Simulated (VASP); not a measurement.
A run of VASP 6.6.1 is set up as follows.

INCAR

```
PREC     = Accurate       # precision mode
ENCUT    = 520            # plane-wave cutoff, eV
EDIFF    = 1E-6           # SCF threshold, eV
ISMEAR   = 0              # smearing method
SIGMA    = 0.1            # smearing width, eV
LREAL    = False          # projectors in reciprocal space
LASPH    = True           # aspherical terms in the spheres
NELM     = 60             # most SCF steps
ALGO     = Fast           # electronic algorithm
ISIF     = 2              # what is computed and relaxed
LWAVE    = False          # write WAVECAR
LCHARG   = False          # write CHGCAR
LDIPOL   = True         
IDIPOL   = 3            
DIPOL    = 0.5 0.5 0.500
GGA      = PE             # functional
IVDW     = 12             # dispersion correction
NBANDS   = 20             # bands
```

File KPOINTS:

```
regular mesh
0
Gamma
  6 6 1
```

Contents of POSCAR:

```
NbSeS
1.0
    3.3726766890      0.0000000000      0.0000000000
   -1.6863383445      2.9208236914      0.0000000000
    0.0000000000      0.0000000000     32.0000000000
Nb S Se
1 1 1
Direct
    0.0000000000      0.0000000000      0.5023334780
    0.3333333333      0.6666666667      0.5496374214
    0.3333333333      0.6666666667      0.4480291006
```

Potentials or basis: VASP PAW PBE potentials, release 64 (Nb_sv, S, Se).

The run is started by

```sh
$ cat potpaw_PBE.64/Nb_sv/POTCAR potpaw_PBE.64/S/POTCAR potpaw_PBE.64/Se/POTCAR > POTCAR
$ mpirun -np 1 vasp_std > vasp.out
```

(1) Predict the dispersion energy per atom.

(2) Predict the band gap on the k mesh.

(3) Estimate the largest force.

Answers

(1) -0.321 eV.

(2) none (metal or under the smearing width).

(3) 0.029 eV/Å.

Run time: the PBE+D3(BJ) single point behind this (3 atoms in its input) took 3.6 min (wall time) on one MPI rank of Intel Xeon Platinum 8488C (Sapphire Rapids). The host was shared with other jobs, which can slow a run.
